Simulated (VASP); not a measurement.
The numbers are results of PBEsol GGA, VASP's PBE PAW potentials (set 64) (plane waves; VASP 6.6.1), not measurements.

VASP ran on this input.

File KPOINTS:
```
Regular mesh
0
G
7 7 4
0 0 0
```

**INCAR**
```
SYSTEM  =  MgSe
PREC  =  Accurate; ENCUT  =  400; LREAL  =  .FALSE.
LASPH  =  .TRUE.
EDIFF  =  1E-7; NELM  =  100; ALGO  =  Normal
LMAXMIX  =  4
ISMEAR  =  0; SIGMA  =  0.01
GGA  =  PS
ISIF  =  2
LWAVE  =  .FALSE.; LCHARG  =  .FALSE.
DIPOL  =  0.123 0.137 0.151
LCALCPOL  =  .TRUE.
```

File POSCAR:
```
MgSe
4.2174350
  0.9999999829   0.0000000000   0.0000000000
 -0.4999999915   0.8660253272   0.0000000000
  0.0000000000   0.0000000000   1.6115465366
Mg Se
2 2
Cartesian
  0.5000004915   0.2886748204   0.7735342291
 -0.0000005000   0.5773505068   1.5793074974
  0.5000004915   0.2886748204   1.4423422588
 -0.0000005000   0.5773505068   0.6365689905
```

POTCAR, in this order: Mg Se (PBE.64 set). Program: vasp_std.

The run wrote:

**OUTCAR**
```
 ion  position               nearest neighbor table
   1  0.667  0.333  0.480-   4 2.50   4 2.50   4 2.50   3 2.82
   2  0.333  0.667  0.980-   3 2.50   3 2.50   3 2.50   4 2.82
   3  0.667  0.333  0.895-   2 2.50   2 2.50   2 2.50   1 2.82
   4  0.333  0.667  0.395-   1 2.50   1 2.50   1 2.50   2 2.82
  LATTYP: Found a hexagonal cell.
 ALAT       =     4.2174349280
 C/A-ratio  =     1.6115465641
 Subroutine PRICEL returns:
 Original cell was already a primitive cell.
 Subroutine GETGRP returns: Found 12 space group operations
The static configuration has the point symmetry C_3v.
 The point group associated with its full space group is C_6v.
The dynamic configuration has the point symmetry C_3v.
 Subroutine INISYM returns: Found 12 space group operations
 Subroutine IBZKPT returns following result:
 Found     24 irreducible k-points:

 Following reciprocal coordinates:
            Coordinates               Weight
  0.000000  0.000000  0.000000      1.000000
  0.142857  0.000000  0.000000      6.000000
  0.285714  0.000000  0.000000      6.000000
  0.428571  0.000000  0.000000      6.000000
  0.142857  0.142857  0.000000      6.000000
  0.285714  0.142857  0.000000     12.000000
  0.428571  0.142857  0.000000      6.000000
  0.285714  0.285714  0.000000      6.000000
  0.000000  0.000000  0.250000      2.000000
  0.142857  0.000000  0.250000     12.000000
  0.285714  0.000000  0.250000     12.000000
  0.428571  0.000000  0.250000     12.000000
  0.142857  0.142857  0.250000     12.000000
  0.285714  0.142857  0.250000     24.000000
  0.428571  0.142857  0.250000     12.000000
  0.285714  0.285714  0.250000     12.000000
  0.000000  0.000000  0.500000      1.000000
  0.142857  0.000000  0.500000      6.000000
  0.285714  0.000000  0.500000      6.000000
  0.428571  0.000000  0.500000      6.000000
  0.142857  0.142857  0.500000      6.000000
  0.285714  0.142857  0.500000     12.000000
  0.428571  0.142857  0.500000      6.000000
  0.285714  0.285714  0.500000      6.000000
 Subroutine IBZKPT_HF returns following result:
   k-points           NKPTS =     24   k-points in BZ     NKDIM =     24   number of bands    NBANDS=     12
   number of dos      NEDOS =    301   number of ions     NIONS =      4
   total plane-waves  NPLWV =  37632
   dimension x,y,z NGX =    28 NGY =   28 NGZ =   48
   dimension x,y,z NGXF=    56 NGYF=   56 NGZF=   96
   ions per type =               2   2
   PREC   = accura    normal or accurate (medium, high low for compatibility)
   ISTART =      0    job   : 0-new  1-cont  2-samecut
   ICHARG =      2    charge: 1-file 2-atom 10-const
   ISPIN  =      1    spin polarized calculation?
   LNONCOLLINEAR =      F non collinear calculations
   LSORBIT =      F    spin-orbit coupling
   INIWAV =      1    electr: 0-lowe 1-rand  2-diag
   ENCUT  =  400.0 eV  29.40 Ry    5.42 a.u.   6.88  6.88 11.08*2*pi/ulx,y,z
   NELM   =    100;   NELMIN=  2; NELMDL= -5     # of ELM steps
   EDIFF  = 0.1E-06   stopping-criterion for ELM
   LREAL  =      F    real-space projection
   NLSPLINE    = F    spline interpolate recip. space projectors
   LMAXMIX     =    4 max onsite mixed and CHGCAR
   VOSKOWN=      0    Vosko Wilk Nusair interpolation
   EDIFFG = 0.1E-05   stopping-criterion for IOM
   NSW    =      0    number of steps for IOM
   NBLOCK =      1;   KBLOCK =      1    inner block; outer block
   IBRION =     -1    ionic relax: 0-MD 1-quasi-New 2-CG
   NFREE  =      0    steps in history (QN), initial steepest desc. (CG)
   ISIF   =      2    stress and relaxation
   ISYM   =      2    0-nonsym 1-usesym 2-fastsym
   TEIN   =    0.0    initial temperature
   TEBEG  =    0.0;   TEEND  =   0.0 temperature during run
   SMASS  =  -3.00    Nose mass-parameter (am)
...
```

OSZICAR:
```
       N       E                     dE             d eps       ncg     rms          rms(c)
DAV:   1     0.557147163681E+02    0.55715E+02   -0.49559E+03   576   0.847E+02
DAV:   2    -0.117227710068E+02   -0.67437E+02   -0.62625E+02   840   0.140E+02
DAV:   3    -0.165245900437E+02   -0.48018E+01   -0.47857E+01   744   0.438E+01
DAV:   4    -0.165779442231E+02   -0.53354E-01   -0.53337E-01   672   0.561E+00
DAV:   5    -0.165785721812E+02   -0.62796E-03   -0.62792E-03   728   0.614E-01    0.420E+00
DAV:   6    -0.159240015121E+02    0.65457E+00   -0.11342E+00   612   0.522E+00    0.259E+00
DAV:   7    -0.158370295264E+02    0.86972E-01   -0.39182E-01   688   0.312E+00    0.128E+00
DAV:   8    -0.158401944055E+02   -0.31649E-02   -0.12139E-02   632   0.787E-01    0.225E-01
DAV:   9    -0.158401488630E+02    0.45543E-04   -0.18683E-04   752   0.102E-01    0.146E-01
DAV:  10    -0.158404298483E+02   -0.28099E-03   -0.76497E-04   640   0.161E-01    0.586E-02
DAV:  11    -0.158404062981E+02    0.23550E-04   -0.72437E-05   736   0.447E-02    0.147E-02
DAV:  12    -0.158404075583E+02   -0.12602E-05   -0.43536E-06   652   0.128E-02    0.299E-03
DAV:  13    -0.158404085850E+02   -0.10267E-05   -0.16205E-06   628   0.769E-03    0.925E-04
DAV:  14    -0.158404086199E+02   -0.34923E-07   -0.41722E-08   508   0.144E-03
   1 F= -.15840409E+02 E0= -.15840409E+02  d E =-.102374E-24
```

**OUTCAR**
```
------------------------ aborting loop because EDIFF is reached ----------------------------------------
  FORCE on cell =-STRESS in cart. coord.  units (eV):
  Direction    XX          YY          ZZ          XY          YZ          ZX
  --------------------------------------------------------------------------------------
  Total        1.6839750      1.6839748     -2.1641097      0.0000000     -0.0000000      0.0000000
  in kB       25.7707821     25.7707784    -33.1185428      0.0000000     -0.0000000      0.0000000
  external PRESSURE =       6.1410059 kB  Pullay stress =       0.0000000 kB
  volume of cell :      104.69
      direct lattice vectors                 reciprocal lattice vectors
     4.217434928  0.000000000  0.000000000     0.237110949  0.136896080  0.000000000
    -2.108717464  3.652405526  0.000000000     0.000000000  0.273792161  0.000000000
     0.000000000  0.000000000  6.796592768     0.000000000  0.000000000  0.147132546
 POSITION                                       TOTAL-FORCE (eV/Angst)
 -----------------------------------------------------------------------------------
      2.10872      1.21747      3.26233         0.000000      0.000000      0.646245
     -0.00000      2.43494      6.66063        -0.000000     -0.000000      0.646245
      2.10872      1.21747      6.08298         0.000000     -0.000000     -0.646245
     -0.00000      2.43494      2.68469        -0.000000      0.000000     -0.646245
 -----------------------------------------------------------------------------------
    total drift:                               -0.000724      0.000418     -0.000453
  FREE ENERGIE OF THE ION-ELECTRON SYSTEM (eV)
  ---------------------------------------------------
  free  energy   TOTEN  =       -15.8404086199 eV

  energy  without entropy=      -15.8404086199  energy(sigma->0) =      -15.84040862

            Ionic dipole moment: p[ion]=(    -3.67760    -8.00607     1.65864 ) |e| Angst

 Total electronic dipole moment: p[elc]=(    -0.00001    -0.00000    -2.17097 ) |e| Angst
```
(Selected blocks of OUTCAR.)

The structure comes from a computed database's MgSe entry (P6_3mc); how it stands against other phases isn't given here. It was relaxed first.
